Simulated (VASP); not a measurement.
Level of theory: optB88-vdW, VASP's PBE PAW potentials (set 64) (plane waves; VASP).

VASP ran on this input.

**POSCAR**
```
TiS2
1
    3.4122017601     0.0000000000     0.0000000000
   -1.7061008800     2.9550537802    -0.0000000000
    0.0000000000    -0.0000000000     5.6994158135
Ti S
1 2
Direct
  0.0000000000   0.0000000000   0.0000000000
  0.3333330000   0.6666670000   0.2495862698
  0.6666670000   0.3333330000   0.7504137302
```

**KPOINTS**
```
kpoints
0
Gamma
 9 9 5
0 0 0
```

### INCAR
```
AGGAC  =  0.0
ALGO  =  Normal
EDIFF  =  1E-6
EDIFFG  =  -0.02
ENCUT  =  480
GGA  =  BO
IBRION  =  2
ISIF  =  3
ISMEAR  =  1
LASPH  =  .TRUE.
LCHARG  =  .FALSE.
LMAXMIX  =  4
LREAL  =  .FALSE.
LUSE_VDW  =  .TRUE.
LWAVE  =  .FALSE.
NELM  =  100
NSW  =  60
PARAM1  =  0.1833333333
PARAM2  =  0.22
PREC  =  Accurate
SIGMA  =  0.1
SYSTEM  =  TiS2
```

POTCAR, in this order: Ti_sv S (PBE.64 set). Program: vasp_std.

Output of the run:

OSZICAR:
```
       N       E                     dE             d eps       ncg     rms          rms(c)
DAV:   1     0.203808020853E+03    0.20381E+03   -0.11438E+04  1600   0.141E+03
DAV:   2     0.251820135530E+01   -0.20129E+03   -0.19891E+03  1776   0.367E+02
DAV:   3    -0.174127463173E+02   -0.19931E+02   -0.19518E+02  2504   0.107E+02
DAV:   4    -0.179208429677E+02   -0.50810E+00   -0.50794E+00  2048   0.175E+01
DAV:   5    -0.179401239807E+02   -0.19281E-01   -0.19280E-01  2600   0.294E+00    0.144E+01
DAV:   6    -0.154483208501E+02    0.24918E+01   -0.46709E+01  2320   0.527E+01    0.123E+01
DAV:   7    -0.144421235887E+02    0.10062E+01   -0.26953E+01  2312   0.363E+01    0.600E+00
DAV:   8    -0.141671426282E+02    0.27498E+00   -0.44900E+00  2088   0.163E+01    0.317E+00
DAV:   9    -0.141085567494E+02    0.58586E-01   -0.39354E-01  2024   0.513E+00    0.753E-01
DAV:  10    -0.141065811115E+02    0.19756E-02   -0.39489E-02  2104   0.162E+00    0.435E-01
DAV:  11    -0.141095412312E+02   -0.29601E-02   -0.29118E-02  2344   0.117E+00    0.414E-01
DAV:  12    -0.141067457794E+02    0.27955E-02   -0.20073E-02  2368   0.971E-01    0.488E-02
DAV:  13    -0.141068018889E+02   -0.56110E-04   -0.54153E-04  1960   0.189E-01    0.435E-02
DAV:  14    -0.141067722278E+02    0.29661E-04   -0.17500E-04  2272   0.102E-01    0.714E-03
DAV:  15    -0.141067726773E+02   -0.44947E-06   -0.46075E-06  1768   0.168E-02
   1 F= -.14106773E+02 E0= -.14106752E+02  d E =-.141068E+02
       N       E                     dE             d eps       ncg     rms          rms(c)
DAV:   1    -0.141072595257E+02   -0.48730E-03   -0.11952E-02  1728   0.136E+00    0.179E-01
DAV:   2    -0.141073433209E+02   -0.83795E-04   -0.98210E-03  2088   0.850E-01    0.166E-01
DAV:   3    -0.141068448319E+02    0.49849E-03   -0.38849E-03  2144   0.432E-01    0.433E-02
DAV:   4    -0.141068155979E+02    0.29234E-04   -0.26455E-04  2112   0.140E-01    0.199E-02
DAV:   5    -0.141068171802E+02   -0.15822E-05   -0.16667E-05  1928   0.349E-02    0.112E-02
DAV:   6    -0.141068181365E+02   -0.95635E-06   -0.21514E-06  1528   0.996E-03
   2 F= -.14106818E+02 E0= -.14106807E+02  d E =-.454592E-04
       N       E                     dE             d eps       ncg     rms          rms(c)
DAV:   1    -0.141074651315E+02   -0.64795E-03   -0.17621E-02  1672   0.165E+00    0.216E-01
DAV:   2    -0.141075856796E+02   -0.12055E-03   -0.14437E-02  2080   0.103E+00    0.202E-01
DAV:   3    -0.141068540681E+02    0.73161E-03   -0.56622E-03  2136   0.521E-01    0.518E-02
DAV:   4    -0.141068128289E+02    0.41239E-04   -0.38741E-04  2112   0.168E-01    0.246E-02
DAV:   5    -0.141068153371E+02   -0.25082E-05   -0.23961E-05  1912   0.423E-02    0.135E-02
DAV:   6    -0.141068169418E+02   -0.16048E-05   -0.36296E-06  1904   0.123E-02    0.799E-03
DAV:   7    -0.141068178167E+02   -0.87494E-06   -0.38051E-06  1976   0.117E-02
   3 F= -.14106818E+02 E0= -.14106819E+02  d E =-.451395E-04
       N       E                     dE             d eps       ncg     rms          rms(c)
DAV:   1    -0.141068958605E+02   -0.78919E-04   -0.19150E-03  1728   0.541E-01    0.722E-02
DAV:   2    -0.141069102965E+02   -0.14436E-04   -0.15864E-03  2072   0.340E-01    0.668E-02
DAV:   3    -0.141068286391E+02    0.81657E-04   -0.64375E-04  2160   0.176E-01    0.179E-02
DAV:   4    -0.141068237214E+02    0.49178E-05   -0.43640E-05  2120   0.575E-02    0.791E-03
DAV:   5    -0.141068243684E+02   -0.64700E-06   -0.26956E-06  1784   0.146E-02
   4 F= -.14106824E+02 E0= -.14106821E+02  d E =-.516911E-04
       N       E                     dE             d eps       ncg     rms          rms(c)
DAV:   1    -0.141068959672E+02   -0.72246E-04   -0.19848E-03  1688   0.554E-01    0.711E-02
DAV:   2    -0.141069084149E+02   -0.12448E-04   -0.15697E-03  2064   0.340E-01    0.671E-02
DAV:   3    -0.141068280241E+02    0.80391E-04   -0.62280E-04  2152   0.173E-01    0.170E-02
DAV:   4    -0.141068238585E+02    0.41657E-05   -0.46165E-05  2144   0.578E-02    0.899E-03
DAV:   5    -0.141068245736E+02   -0.71517E-06   -0.26880E-06  1744   0.150E-02
   5 F= -.14106825E+02 E0= -.14106818E+02  d E =-.518964E-04
       N       E                     dE             d eps       ncg     rms          rms(c)
DAV:   1    -0.141068774305E+02   -0.53572E-04   -0.18000E-03  1608   0.419E-01    0.427E-02
DAV:   2    -0.141068820012E+02   -0.45707E-05   -0.54008E-04  2088   0.182E-01    0.428E-02
DAV:   3    -0.141068576266E+02    0.24375E-04   -0.21189E-04  2208   0.107E-01    0.130E-02
DAV:   4    -0.141068544500E+02    0.31766E-05   -0.13914E-05  1848   0.285E-02    0.614E-03
DAV:   5    -0.141068543353E+02    0.11467E-06   -0.69455E-07  1008   0.756E-03
   6 F= -.14106854E+02 E0= -.14106852E+02  d E =-.297617E-04
       N       E                     dE             d eps       ncg     rms          rms(c)
DAV:   1    -0.141071290192E+02   -0.27457E-03   -0.16153E-02  1608   0.126E+00    0.126E-01
DAV:   2    -0.141071610841E+02   -0.32065E-04   -0.46640E-03  2048   0.536E-01    0.127E-01
DAV:   3    -0.141069472301E+02    0.21385E-03   -0.17730E-03  2184   0.313E-01    0.374E-02
DAV:   4    -0.141069193767E+02    0.27853E-04   -0.12628E-04  1912   0.840E-02    0.184E-02
DAV:   5    -0.141069188398E+02    0.53689E-06   -0.83356E-06  2128   0.232E-02
   7 F= -.14106919E+02 E0= -.14106929E+02  d E =-.942662E-04
```

File OUTCAR:
```
------------------------ aborting loop because EDIFF is reached ----------------------------------------
  FORCE on cell =-STRESS in cart. coord.  units (eV):
  Direction    XX          YY          ZZ          XY          YZ          ZX
  --------------------------------------------------------------------------------------
  Total       -0.0048633     -0.0048633      0.0028052     -0.0000000      0.0000000      0.0000000
  in kB       -0.1353099     -0.1353099      0.0780482     -0.0000000      0.0000000      0.0000000
  external PRESSURE =      -0.0641906 kB  Pullay stress =       0.0000000 kB
  volume of cell :       57.59
      direct lattice vectors                 reciprocal lattice vectors
     3.410684589 -0.000000000  0.000000000     0.293196270  0.169276924 -0.000000000
    -1.705342294  2.953739871  0.000000000     0.000000000  0.338553848 -0.000000000
     0.000000000 -0.000000000  5.716105556    -0.000000000 -0.000000000  0.174944285
  FREE ENERGIE OF THE ION-ELECTRON SYSTEM (eV)
  ---------------------------------------------------
  free  energy   TOTEN  =       -14.1069188398 eV

  energy  without entropy=      -14.1069498713  energy(sigma->0) =      -14.10692918

 reached required accuracy - stopping structural energy minimisation
```
(Selected blocks of OUTCAR.)

**CONTCAR**
```
TiS2
   1.00000000000000
     3.4106845888937434   -0.0000000000000257    0.0000000000000000
    -1.7053422943969161    2.9537398708956730    0.0000000000000000
     0.0000000000000000   -0.0000000000000000    5.7161055563334138
  Ti              S
     1     2
Direct
     0.0000000000000000    0.0000000000000000    0.0000000000000000
     0.3333330000000032    0.6666669999999968    0.2491792169820801
     0.6666669999999968    0.3333330000000032    0.7508207830179199
```

OUTCAR:
```
 val. band max:        5.2395155653   @ k =   0.0000   0.4444   0.4000

 cond. band min:       5.2657921967   @ k =   0.0000   0.0000   0.2000


 Fermi energy:         5.2641762487

 k-point     1 :       0.0000    0.0000    0.0000
  band No.  band energies     occupation
      1     -52.3173      2.00000
      2     -28.6424      2.00000
      3     -28.6040      2.00000
      4     -28.6040      2.00000
      5      -8.4285      2.00000
      6      -6.7987      2.00000
      7       0.0018      2.00000
      8       2.4951      2.00000
      9       2.4951      2.00000
     10       5.2033      1.84806
     11       5.3265      0.13974
     12       5.3265      0.13966
     13       5.7201     -0.00000
     14       5.7201     -0.00000
     15       6.1415     -0.00000
     16       8.6482      0.00000

 k-point     2 :       0.1111    0.0000    0.0000
  band No.  band energies     occupation
      1     -52.3160      2.00000
      2     -28.6395      2.00000
      3     -28.6188      2.00000
      4     -28.6074      2.00000
      5      -8.2868      2.00000
      6      -6.7685      2.00000
      7       0.1798      2.00000
      8       2.2478      2.00000
      9       2.5443      2.00000
     10       4.2755      2.00000
     11       4.7485      2.00000
     12       5.1789      2.00482
     13       5.8707     -0.00000
     14       6.2375     -0.00000
     15       6.3861     -0.00000
     16       8.4096      0.00000

 k-point     3 :       0.2222    0.0000    0.0000
  band No.  band energies     occupation
      1     -52.3125      2.00000
      2     -28.6564      2.00000
      3     -28.6320      2.00000
      4     -28.6159      2.00000
      5      -7.8947      2.00000
      6      -6.6946      2.00000
      7       0.6793      2.00000
      8       1.7732      2.00000
      9       2.6430      2.00000
     10       2.7344      2.00000
     11       4.1498      2.00000
     12       4.6811      2.00000
     13       5.7358     -0.00000
...
```

The compound is TiS2 in the 1T layered structure. This run relaxes it. Symmetry was kept, so distortions that lower it aren't found. The start is the result of an earlier pass.
